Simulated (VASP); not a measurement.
Crystal: TiBr3.

```xyz
4
Lattice="-3.1521 3.1521 3.1521 3.1521 -3.1521 3.1521 3.1521 3.1521 -3.1521" Properties=species:S:1:pos:R:3 pbc="T T T"
Ti    0.0000    0.0000    0.0000
Br    3.1521    0.0000    0.0000
Br    0.0000    3.1521    0.0000
Br    0.0000    0.0000    3.1521
```

The cell was built by a generator and needn't be a form met in nature.

```yaml
Program: VASP 6.6.1
Task: relaxation of cell and atoms
Functional: PBE
Potentials_or_basis: VASP PAW PBE potentials, release 64 (Ti_sv, Br)
Cutoff: 520 eV
k_mesh: 4 × 4 × 4
Occupations: gaussian, width 0.15 eV
Spin: no spin polarisation
```

At the start: pressure -3.4 GPa; volume 31.32 Å³/atom.

Task: How do energy, volume and symmetry change on relaxing?

Result: Over 3 steps the energy falls by 54.6 meV/atom and the volume is 27.49 Å³/atom (-12.2 %); space group Im-3m (No. 229, to 0.05 Å).

The path:
```tsv
step	energy change (eV)	largest force (eV/Å)	pressure (GPa)	volume (Å³)
1	0.0000	0.0000	-3.36	125.27
2	-0.1936	0.0000	-1.49	113.73
3	-0.2184	0.0000	-0.43	109.96
```

Final structure:
```yaml
crystal:
  lattice:
    - [-3.01808, 3.01808, 3.01808]
    - [3.01808, -3.01808, 3.01808]
    - [3.01808, 3.01808, -3.01808]
  atoms:
    - { symbol: Ti, position: [0.00000, 0.00000, 0.00000] }
    - { symbol: Br, position: [0.00000, 0.50000, 0.50000] }
    - { symbol: Br, position: [0.50000, 0.00000, 0.50000] }
    - { symbol: Br, position: [0.50000, 0.50000, 0.00000] }
```

Caveat: an odd number of electrons without spin polarisation forces a metal; a magnetic or distorted state may lie lower.

Run time: the PBE cell relaxation behind this (4 atoms in its input) took 46 s of wall time on one MPI rank of Intel Xeon 6975P-C (Granite Rapids). Launch command: `mpirun -np 1 vasp_std > vasp.out`. The host was shared with other jobs, which can slow a run.
